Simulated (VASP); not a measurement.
# Ti18H in VASP: a series of runs

Ti18H is run at these levels: PBE+D3(BJ); tasks: single point.

Everything below comes from runs of VASP 6.6.1. Logs are shortened: lines on timing, memory, paths and dates and some standing lists are left out, and cuts for length are marked.

### 1 The cell of the first run

The cell holds a slab with vacuum, 19 atoms: a = 5.900 Å, b = 8.850 Å, c = 15.685 Å, α = 90.00°, β = 90.00°, γ = 60.00°.

### 2 Single point, PBE+D3(BJ)

File INCAR:

```
PREC = Accurate
ENCUT = 400
EDIFF = 1E-6
ISMEAR = -1
SIGMA = 0.1
LREAL = F
LASPH = T
NELM = 120
ALGO = Normal
ISIF = 2
LWAVE = F
LCHARG = F
GGA = PE
IVDW = 12
NBANDS = 124
GGA_COMPAT = F
NELMDL = -8
```

File KPOINTS:

```
Automatic mesh
0
Gamma
  1 1 1
```

File POSCAR:

```
Ti18H
1.0
    5.9000000000      0.0000000000      0.0000000000
    4.4250000000      7.6643250000      0.0000000000
    0.0000000000      0.0000000000     15.6846000000
Ti H
18 1
Direct
    0.0000000000      0.0000000000      0.0637568060
    0.5000000000      0.0000000000      0.0637568060
    0.0000000000      0.3333333333      0.0637568060
    0.5000000000      0.3333333333      0.0637568060
    0.0000000000      0.6666666667      0.0637568060
    0.5000000000      0.6666666667      0.0637568060
   -0.1670427099      0.2206953646      0.2036260408
    0.3351658842      0.2223008549      0.2032646035
   -0.1695255578      0.5579274104      0.2028485903
    0.3358946080      0.5536345340      0.2032114303
   -0.1654364500      0.8886980915      0.2039119263
    0.3316701725      0.8897918603      0.2030197774
   -0.0053797945      0.0021671837      0.3457414279
    0.5023408896      0.0026259325      0.3447544088
   -0.0006580094      0.3349033346      0.3412338217
    0.5032376604      0.3292087692      0.3456753758
    0.0042543530      0.6640265124      0.3424298356
    0.4970705907      0.6681983084      0.3432371243
    0.6665055645      0.1105010552      0.4138306364
```

Potentials or basis: VASP PAW PBE potentials, release 64 (Ti_sv, H).

Started as:

```
$ cat potpaw_PBE.64/Ti_sv/POTCAR potpaw_PBE.64/H/POTCAR > POTCAR
$ mpirun -np 1 vasp_gam > vasp.out
```

OUTCAR:

```text
PREC = Accurate
   ENCUT = 400
   EDIFF = 1E-6
   ISMEAR = -1
   LREAL = F
   LASPH = T
   NELM = 120
   ISIF = 2
   GGA = PE
   IVDW = 12
   NELMDL = -8
 IVDW          = 12

 ion  position               nearest neighbor table
   1  0.000  0.000  0.064-  12 2.76   7 2.77  11 2.78
   2  0.500  0.000  0.064-  12 2.77   8 2.77  11 2.78
   3  0.000  0.333  0.064-   8 2.78   9 2.78   7 2.79
   4  0.500  0.333  0.064-  10 2.76   8 2.77   7 2.78
   5  0.000  0.667  0.064-   9 2.77  11 2.78  10 2.78
   6  0.500  0.667  0.064-   9 2.76  10 2.77  12 2.77
   7  0.833  0.221  0.204-  15 2.76   1 2.77   4 2.78   3 2.79  13 2.79  16 2.79
   8  0.335  0.222  0.203-  15 2.76   4 2.77   2 2.77   3 2.78  14 2.79  16 2.79
   9  0.830  0.558  0.203-   6 2.76  15 2.76   5 2.77  17 2.77   3 2.78  18 2.78
  10  0.336  0.554  0.203-   4 2.76  17 2.76   6 2.77  18 2.78   5 2.78  16 2.82
  11  0.835  0.889  0.204-  17 2.77   1 2.78   5 2.78   2 2.78  14 2.79  13 2.79
  12  0.332  0.890  0.203-   1 2.76   2 2.77   6 2.77  18 2.78  14 2.82  13 2.82
  13  0.995  0.002  0.346-   7 2.79  11 2.79  12 2.82  16 2.90  14 2.90
  14  0.502  0.003  0.345-   8 2.79  11 2.79  12 2.82  16 2.89  13 2.90
  15  0.999  0.335  0.341-   8 2.76   9 2.76   7 2.76
  16  0.503  0.329  0.346-   7 2.79   8 2.79  10 2.82  14 2.89  13 2.90
  17  0.004  0.664  0.342-  10 2.76  11 2.77   9 2.77
  18  0.497  0.668  0.343-  10 2.78  12 2.78   9 2.78
  19  0.667  0.111  0.414-

  LATTYP: Found a simple monoclinic cell.
 ALAT       =     5.9000000000
 B/A-ratio  =     2.6584067797
 C/A-ratio  =     1.3228756849
 COS(beta)  =    -0.1889822323

  Lattice vectors:

 A1 = (   5.9000000000,   0.0000000000,   0.0000000000)
 A2 = (   0.0000000000,   0.0000000000, -15.6846000000)
 A3 = (  -1.4750000000,   7.6643250000,   0.0000000000)

Analysis of symmetry for initial positions (statically):
=====================================================================
 Subroutine PRICEL returns:
 Original cell was already a primitive cell.

 Routine SETGRP: Setting up the symmetry group for a
 simple monoclinic supercell.

 Subroutine GETGRP returns: Found  1 space group operations
 (whereof  1 operations were pure point group operations)
 out of a pool of  4 trial point group operations.

The static configuration has the point symmetry C_1 .

Analysis of symmetry for dynamics (positions and initial velocities):
=====================================================================
 Subroutine PRICEL returns:
 Original cell was already a primitive cell.

 Routine SETGRP: Setting up the symmetry group for a
 simple monoclinic supercell.

 Subroutine GETGRP returns: Found  1 space group operations
 (whereof  1 operations were pure point group operations)
 out of a pool of  4 trial point group operations.

The dynamic configuration has the point symmetry C_1 .

 Subroutine INISYM returns: Found  1 space group operations
 (whereof  1 operations are pure point group operations),
 and found     1 'primitive' translations

----------------------------------------------------------------------------------------

                                     Primitive cell

  volume of cell :     709.2500

  direct lattice vectors                    reciprocal lattice vectors
     5.900000000  0.000000000  0.000000000     0.169491525 -0.097855976  0.000000000
     4.425000000  7.664325000  0.000000000     0.000000000  0.130474634  0.000000000
     0.000000000  0.000000000 15.684600000     0.000000000  0.000000000  0.063756806

  length of vectors
     5.900000000  8.850000153 15.684600000     0.195711955  0.130474634  0.063756806

  position of ions in fractional coordinates (direct lattice)
     0.000000000  0.000000000  0.063756806
     0.500000000  0.000000000  0.063756806
     0.000000000  0.333333333  0.063756806
     0.500000000  0.333333333  0.063756806
     0.000000000  0.666666667  0.063756806
     0.500000000  0.666666667  0.063756806
[... 11 lines left out ...]
     0.497070591  0.668198308  0.343237124
     0.666505564  0.110501055  0.413830636

  ion indices of the primitive-cell ions
   primitive index   ion index
                 1           1
                 2           2
                 3           3
                 4           4
                 5           5
                 6           6
[... 11 lines left out ...]
                18          18
                19          19

----------------------------------------------------------------------------------------

 KPOINTS: Automatic mesh

Automatic generation of k-mesh.
 Grid dimensions read from file:
 generate k-points for:    1    1    1

 Generating k-lattice:

  Cartesian coordinates                     Fractional coordinates (reciprocal lattice)
     0.169491525 -0.097855976  0.000000000     1.000000000  0.000000000  0.000000000
     0.000000000  0.130474634  0.000000000     0.000000000  1.000000000  0.000000000
     0.000000000  0.000000000  0.063756806     0.000000000  0.000000000  1.000000000

  Length of vectors
     0.195711955  0.130474634  0.063756806

  Shift w.r.t. Gamma in fractional coordinates (k-lattice)
     0.000000000  0.000000000  0.000000000

 Subroutine IBZKPT returns following result:
 ===========================================

 Found      1 irreducible k-points:

 Following reciprocal coordinates:
            Coordinates               Weight
  0.000000  0.000000  0.000000      1.000000
   k-points           NKPTS =      1   k-points in BZ     NKDIM =      1   number of bands    NBANDS=    124
   number of dos      NEDOS =    301   number of ions     NIONS =     19
   total plane-waves  NPLWV = 259200
   dimension x,y,z NGX =    40 NGY =   60 NGZ =  108
   dimension x,y,z NGXF=    80 NGYF=  120 NGZF=  216
   ions per type =              18   1
   NGX,Y,Z   is equivalent  to a cutoff of  11.27, 11.27, 11.45 a.u.
   NGXF,Y,Z  is equivalent  to a cutoff of  22.54, 22.54, 22.89 a.u.
 SYSTEM =  unknown system
   PREC   = accura    normal or accurate (medium, high low for compatibility)
   ISTART =      0    job   : 0-new  1-cont  2-samecut
   ICHARG =      2    charge: 1-file 2-atom 10-const
   ISPIN  =      1    spin polarized calculation?
   LNONCOLLINEAR =      F non collinear calculations
   LSORBIT =      F    spin-orbit coupling
   LASPH  =      T    aspherical Exc in radial PAW
   ENCUT  =  400.0 eV  29.40 Ry    5.42 a.u.   9.62 14.43 25.58*2*pi/ulx,y,z
   NELM   =    120;   NELMIN=  2; NELMDL= -8     # of ELM steps
   EDIFF  = 0.1E-05   stopping-criterion for ELM
   LREAL  =      F    real-space projection
[... 7 lines left out ...]
   TEBEG  =    0.0;   TEEND  =   0.0 temperature during run
   PSTRESS=    0.0 pullay stress
   NELECT =     217.0000    total number of electrons
   NUPDOWN=      -1.0000    fix difference up-down
   EMIN   =  10.00;   EMAX   =-10.00  energy-range for DOS
   EFERMI =   0.00;   METHOD = LEGACY
   ISMEAR =    -1;   SIGMA  =   0.10  broadening in eV -4-tet -1-fermi 0-gaus
   EFERMI_NEDOS =   21; number of points for ismear=-14 and -15
   IALGO  =     38    algorithm
   IMIX   =      4    mixing-type and parameters
     AMIX     =   0.40;   BMIX     =  1.00
     AMIX_MAG =   1.60;   BMIX_MAG =  1.00
  volume/ion in A,a.u.               =      37.33       251.91
  Fermi-wavevector in a.u.,A,eV,Ry     =   1.103134  2.084621 16.556994  1.216905
  Thomas-Fermi vector in A             =   2.239588
   LORBIT       =      0    0 simple, 1 ext, 2 COOP (PROOUT), +10 PAW based schemes
   GGA     = PE    functional components
   LHFCALC =     F    Hartree Fock is set to
   AEXX    =    0.0000 exact exchange contribution
   IVDW    =    12    specifies the selected vdW correction
   LEPSILON=     F    determine dielectric tensor
   LRPA    =     F    only Hartree local field effects (RPA)
 non-spin polarized calculation
  energy-cutoff  :      400.00
  volume of cell :      709.25
 maximum number of plane-waves:      6440
 NGX is ok and might be reduce to    40
   NGX = 19   NGY = 29   NGZ = 51

 number of electron     217.0000060 magnetization

 Free energy of the ion-electron system (eV)
  ---------------------------------------------------
  ext. energy  EPLUGINS =         0.00000000
  ---------------------------------------------------
  free energy    TOTEN  =      -136.93032217 eV

  energy without entropy =     -135.69151195  energy(sigma->0) =     -136.31091706

 E-fermi :   1.3807     XC(G=0):  -6.3191

 val. band max:        1.3572096297   @ k =   0.0000   0.0000   0.0000
 cond. band min:       1.3883403065   @ k =   0.0000   0.0000   0.0000
 fundamental gap:      0.0311306768
 Fermi energy:         1.3807383495

 k-point     1 :       0.0000    0.0000    0.0000
  band No.  band energies     occupation
      1     -55.6674      2.00000
      2     -55.6364      2.00000
      3     -55.6067      2.00000
      4     -55.5967      2.00000
      5     -55.5862      2.00000
      6     -55.5766      2.00000
[... 112 lines left out ...]
    119       1.8415      0.01975
    120       1.9114      0.00987
 [bands above 120 left out]

------------------------ aborting loop because EDIFF is reached ----------------------------------------

 Edisp (eV)   -7.44826

 E8    (eV) :    -3.6666

  FORCE on cell =-STRESS in cart. coord.  units (eV):
  Direction    XX          YY          ZZ          XY          YZ          ZX
  --------------------------------------------------------------------------------------
  -------------------------------------------------------------------------------------
  Total     -56.77962    -1.75655     6.22806     0.34073     0.46984    -0.34741
  in kB    -128.26367    -3.96799    14.06903     0.76970     1.06136    -0.78480
  external pressure =      -39.39 kB  Pullay stress =        0.00 kB

 VOLUME and BASIS-vectors are now :
 -----------------------------------------------------------------------------
  energy-cutoff  :      400.00
  volume of cell :      709.25
      direct lattice vectors                 reciprocal lattice vectors
     5.900000000  0.000000000  0.000000000     0.169491525 -0.097855976  0.000000000
     4.425000000  7.664325000  0.000000000     0.000000000  0.130474634  0.000000000
     0.000000000  0.000000000 15.684600000     0.000000000  0.000000000  0.063756806

 POSITION                                       TOTAL-FORCE (eV/Angst)
 -----------------------------------------------------------------------------------
      0.00000      0.00000      1.00000         0.143481     -0.185970     -0.289452
      2.95000      0.00000      1.00000         0.201770     -0.194252     -0.248386
      1.47500      2.55477      1.00000         0.173965     -0.201665     -0.337590
      4.42500      2.55477      1.00000         0.207295     -0.171180     -0.335968
      2.95000      5.10955      1.00000         0.203362     -0.182019     -0.333238
      5.90000      5.10955      1.00000         0.183389     -0.143828     -0.411222
[... 11 lines left out ...]
      5.88949      5.12129      5.38354         0.038352     -0.162399      0.117540
      4.42135      0.84692      6.49077        -0.126396      0.268332      0.175879
 -----------------------------------------------------------------------------------
    total drift:                               -0.000278     -0.001107      0.004649

  FREE ENERGIE OF THE ION-ELECTRON SYSTEM (eV)
  ---------------------------------------------------
  free  energy   TOTEN  =      -144.3785794861 eV

  energy  without entropy=     -143.1397692706  energy(sigma->0) =     -143.75917438
```

It took 9.3 min on 1 thread of Intel Xeon 8259CL, shared host; peak memory 0.54 GiB.

What came out:

```yaml
Free_energy: -144.3786 eV
Largest_force: 0.765 eV/Å
Band_gap_on_the_k_mesh: zero (an odd number of electrons rules out a gap without spin polarisation)
Dispersion_energy_per_atom: -0.392 eV
```

Forces on the atoms (eV/Å):
```
Ti   0.143 -0.186 -0.289
Ti   0.202 -0.194 -0.248
Ti   0.174 -0.202 -0.338
Ti   0.207 -0.171 -0.336
Ti   0.203 -0.182 -0.333
Ti   0.183 -0.144 -0.411
Ti  -0.369  0.336  0.028
Ti  -0.327  0.346  0.144
Ti  -0.361  0.219  0.006
Ti  -0.337  0.455 -0.073
Ti  -0.368  0.397 -0.078
Ti  -0.363  0.323  0.141
Ti  -0.032 -0.215  0.157
Ti   0.457 -0.349  0.124
Ti   0.267 -0.417  0.584
Ti   0.314 -0.112  0.198
Ti   0.093 -0.009  0.431
Ti   0.038 -0.162  0.118
H   -0.126  0.268  0.176
```

Caveat: the k points lie up to 1.08 Å⁻¹ apart, too coarse for converged energies and pressures of a metal.

### 3 Single point, PBE+D3(BJ)

INCAR is that of step 2.

File KPOINTS:

```
Automatic mesh
0
Gamma
  3 2 1
```

File POSCAR:

```
Ti18H
1.0
    5.9000000000      0.0000000000      0.0000000000
    4.4250000000      7.6643250000      0.0000000000
    0.0000000000      0.0000000000     15.6846000000
Ti H
18 1
Direct
    0.0000000000      0.0000000000      0.0637568060
    0.5000000000      0.0000000000      0.0637568060
    0.0000000000      0.3333333333      0.0637568060
    0.5000000000      0.3333333333      0.0637568060
    0.0000000000      0.6666666667      0.0637568060
    0.5000000000      0.6666666667      0.0637568060
   -0.1683298275      0.2231251937      0.2030197774
    0.3345635500      0.2220314248      0.2039119263
   -0.1648341158      0.5556341883      0.2032646035
    0.3329572901      0.5540286979      0.2036260408
   -0.1641053920      0.8869678674      0.2032114303
    0.3304744422      0.8912607438      0.2028485903
   -0.0029294093      0.0015316417      0.3432371243
    0.5042543530     -0.0026401542      0.3424298356
    0.0023408896      0.3359592658      0.3447544088
    0.4946202055      0.3355005170      0.3457414279
    0.0032376604      0.6625421025      0.3456753758
    0.4993419906      0.6682366679      0.3412338217
    0.1665055645      0.4438343885      0.4138306364
```

Potentials or basis: VASP PAW PBE potentials, release 64 (Ti_sv, H).

Started as:

```
$ cat potpaw_PBE.64/Ti_sv/POTCAR potpaw_PBE.64/H/POTCAR > POTCAR
$ mpirun -np 1 vasp_std > vasp.out
```

OUTCAR:

```text
PREC = Accurate
   ENCUT = 400
   EDIFF = 1E-6
   ISMEAR = -1
   LREAL = F
   LASPH = T
   NELM = 120
   ISIF = 2
   GGA = PE
   IVDW = 12
   NELMDL = -8
 IVDW          = 12

 ion  position               nearest neighbor table
   1  0.000  0.000  0.064-  12 2.76  11 2.77   7 2.77
   2  0.500  0.000  0.064-  12 2.77   8 2.78  11 2.78
   3  0.000  0.333  0.064-   7 2.77   9 2.77   8 2.78
   4  0.500  0.333  0.064-   7 2.76  10 2.77   8 2.78
   5  0.000  0.667  0.064-  11 2.76   9 2.77  10 2.78
   6  0.500  0.667  0.064-   9 2.78  12 2.78  10 2.79
   7  0.832  0.223  0.203-   4 2.76   3 2.77   1 2.77  13 2.78  15 2.82  16 2.82
   8  0.335  0.222  0.204-  14 2.77   4 2.78   2 2.78   3 2.78  15 2.79  16 2.79
   9  0.835  0.556  0.203-  18 2.76   5 2.77   3 2.77   6 2.78  15 2.79  17 2.79
  10  0.333  0.554  0.204-  18 2.76   4 2.77   5 2.78   6 2.79  16 2.79  17 2.79
  11  0.836  0.887  0.203-   5 2.76  14 2.76   1 2.77  13 2.78   2 2.78  17 2.82
  12  0.330  0.891  0.203-   1 2.76  18 2.76   2 2.77  14 2.77   6 2.78  13 2.78
  13  0.997  0.002  0.343-  11 2.78   7 2.78  12 2.78
  14  0.504  0.997  0.342-  11 2.76   8 2.77  12 2.77
[... 232 lines left out ...]
  band No.  band energies     occupation
      1     -55.4407      2.00000
      2     -55.4168      2.00000
      3     -55.3911      2.00000
      4     -55.3750      2.00000
      5     -55.3650      2.00000
      6     -55.3625      2.00000
[... 481 lines left out ...]
    119       1.8929      0.02317
    120       2.0393      0.00541
 [bands above 120 left out]

------------------------ aborting loop because EDIFF is reached ----------------------------------------

 Edisp (eV)   -7.44826

 E8    (eV) :    -3.6666

  FORCE on cell =-STRESS in cart. coord.  units (eV):
  Direction    XX          YY          ZZ          XY          YZ          ZX
  --------------------------------------------------------------------------------------
  -------------------------------------------------------------------------------------
  Total     -15.21116   -15.15299    -2.24353    -0.06430    -0.00256    -0.01032
  in kB     -34.36161   -34.23020    -5.06808    -0.14526    -0.00577    -0.02332
  external pressure =      -24.55 kB  Pullay stress =        0.00 kB

 VOLUME and BASIS-vectors are now :
 -----------------------------------------------------------------------------
  energy-cutoff  :      400.00
  volume of cell :      709.25
      direct lattice vectors                 reciprocal lattice vectors
     5.900000000  0.000000000  0.000000000     0.169491525 -0.097855976  0.000000000
     4.425000000  7.664325000  0.000000000     0.000000000  0.130474634  0.000000000
     0.000000000  0.000000000 15.684600000     0.000000000  0.000000000  0.063756806

 POSITION                                       TOTAL-FORCE (eV/Angst)
 -----------------------------------------------------------------------------------
      0.00000      0.00000      1.00000        -0.011901      0.000185     -0.032078
      2.95000      0.00000      1.00000         0.012810     -0.008599     -0.008323
      1.47500      2.55477      1.00000         0.004259     -0.005044      0.044608
      4.42500      2.55477      1.00000        -0.003603      0.000444      0.010792
      2.95000      5.10955      1.00000         0.013911      0.005269     -0.011397
      5.90000      5.10955      1.00000        -0.012996      0.009769      0.009009
[... 11 lines left out ...]
      5.90306      5.12158      5.35212         0.001900     -0.000014     -0.002155
      2.94635      3.40169      6.49077        -0.001494      0.000116      0.004555
 -----------------------------------------------------------------------------------
    total drift:                               -0.000268     -0.001141      0.004744

  FREE ENERGIE OF THE ION-ELECTRON SYSTEM (eV)
  ---------------------------------------------------
  free  energy   TOTEN  =      -142.0011466204 eV

  energy  without entropy=     -140.7207468811  energy(sigma->0) =     -141.36094675
```

OSZICAR:

```text
N       E                     dE             d eps       ncg     rms          rms(c)
DAV:   1     0.273107028933E+04    0.27311E+04   -0.10451E+05  1080   0.158E+03
DAV:   2     0.270538454055E+03   -0.24605E+04   -0.24275E+04   992   0.557E+02
DAV:   3    -0.715170776111E+02   -0.34206E+03   -0.33274E+03  1568   0.181E+02
DAV:   4    -0.150323366981E+03   -0.78806E+02   -0.77603E+02  1480   0.674E+01
[... 32 lines left out ...]
DAV:  37    -0.134552878853E+03   -0.61747E-05   -0.11955E-05   752   0.110E-02    0.370E-03
DAV:  38    -0.134552884446E+03   -0.55931E-05   -0.10848E-05   712   0.704E-03    0.284E-03
DAV:  39    -0.134552886989E+03   -0.25433E-05   -0.96470E-06   672   0.688E-03    0.184E-03
DAV:  40    -0.134552888329E+03   -0.13395E-05   -0.86878E-06   656   0.428E-03    0.102E-03
DAV:  41    -0.134552889305E+03   -0.97577E-06   -0.82524E-06   640   0.259E-03
   1 F= -.14200115E+03 E0= -.14136095E+03  d E =-.128040E+01
```

Run time: 34 min. Hardware: 1 thread of Intel Xeon 8259CL, shared host; peak memory 0.65 GiB.

What came out:

| Property | Result |
| --- | --- |
| Free energy | -142.0011 eV |
| Largest force | 0.045 eV/Å |
| Band gap on the k mesh | zero (an odd number of electrons rules out a gap without spin polarisation) |
| Dispersion energy per atom | -0.392 eV |

Forces on the atoms (eV/Å):
```
Ti  -0.012  0.000 -0.032
Ti   0.013 -0.009 -0.008
Ti   0.004 -0.005  0.045
Ti  -0.004  0.000  0.011
Ti   0.014  0.005 -0.011
Ti  -0.013  0.010  0.009
Ti   0.000 -0.001  0.008
Ti   0.002  0.004  0.002
Ti   0.008  0.001  0.001
Ti  -0.009 -0.003  0.001
Ti  -0.001 -0.004  0.004
Ti   0.000  0.002 -0.003
Ti  -0.001  0.003 -0.001
Ti   0.001 -0.001 -0.004
Ti   0.000  0.001 -0.006
Ti   0.001 -0.002 -0.010
Ti  -0.003 -0.001 -0.008
Ti   0.002  0.000 -0.002
H   -0.001  0.000  0.005
```

Caveat: the k points lie up to 0.41 Å⁻¹ apart, too coarse for converged energies and pressures of a metal.
